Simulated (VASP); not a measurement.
The input files of a VASP run:

**KPOINTS**
```
Automatic mesh
0
Gamma
12 12 10
0 0 0
```

### INCAR
```
! general
SYSTEM  = AlB2
PREC    = Accurate
ENCUT   = 620
LREAL   = F   ! projection in real space or not
LASPH   = T   ! aspherical one-centre terms

! electronic loop
EDIFF   = 1E-6   ! SCF stop (eV)
NELM    = 100   ! most electronic steps
ALGO    = Normal   ! blocked Davidson

! smearing
ISMEAR  = 1   ! Methfessel-Paxton
SIGMA   = 0.1   ! width (eV)

! functional
GGA     = PE   ! PBE

! ions
IBRION  = 2   ! conjugate gradients
NSW     = 40
ISIF    = 3   ! ions, shape and volume
EDIFFG  = -0.02   ! ionic stop
PSTRESS = 200   ! kbar

! output
LWAVE   = F
LCHARG  = F
```

**POSCAR**
```
AlB2
1
    1.4837126350    -2.5698651627     0.0000000000
    1.4837126350     2.5698651627     0.0000000000
    0.0000000000     0.0000000000     3.2155318754
Al B
1 2
Direct
  0.0000000000   0.0000000000   0.0000000000
  0.3333330000   0.6666670000   0.5000000000
  0.6666670000   0.3333330000   0.5000000000
```

POTCAR, in this order: Al B (PBE.64 set). Program: vasp_std.

Question: Translate this PBE calculation to the unnamed code.

Answer: One equivalent input (not run):
Unnamed-code input:
```yaml
crystal:
  lattice:
    - [1.4837126, -2.5698652, 0.0000000]
    - [1.4837126, 2.5698652, 0.0000000]
    - [0.0000000, 0.0000000, 3.2155319]
  atoms:
    - { symbol: Al, position: [0.0000000, 0.0000000, 0.0000000] }
    - { symbol: B, position: [0.3333330, 0.6666670, 0.5000000] }
    - { symbol: B, position: [0.6666670, 0.3333330, 0.5000000] }
kpoints:
  mp_grid: { grid: [12, 12, 10] }
hamiltonian:
  xc: pbe
  pseudopotentials: { kind: paw }
scf:
  occupations: { method: methfessel_paxton, width: 0.1 }
  max_iter: 100
relax:
  max_steps: 40
  f_tol: 0.02
  cell: { p_target: 20 }
output: { forces: true, stress: true, eigenvalues: true }
```
Limits of the translation: each code has its own PAW files, so the cut-off isn't converted (ENCUT is set for VASP's; basis.ecutwfc is left out, and the unnamed code then takes the one that its files recommend); the unnamed code stops its SCF on the density residual and VASP on the energy change (EDIFF).

The compound is AlB2 in the AlB2 type structure. This run relaxes it under an external pressure of 20 GPa. Symmetry was kept, so distortions that lower it aren't found.
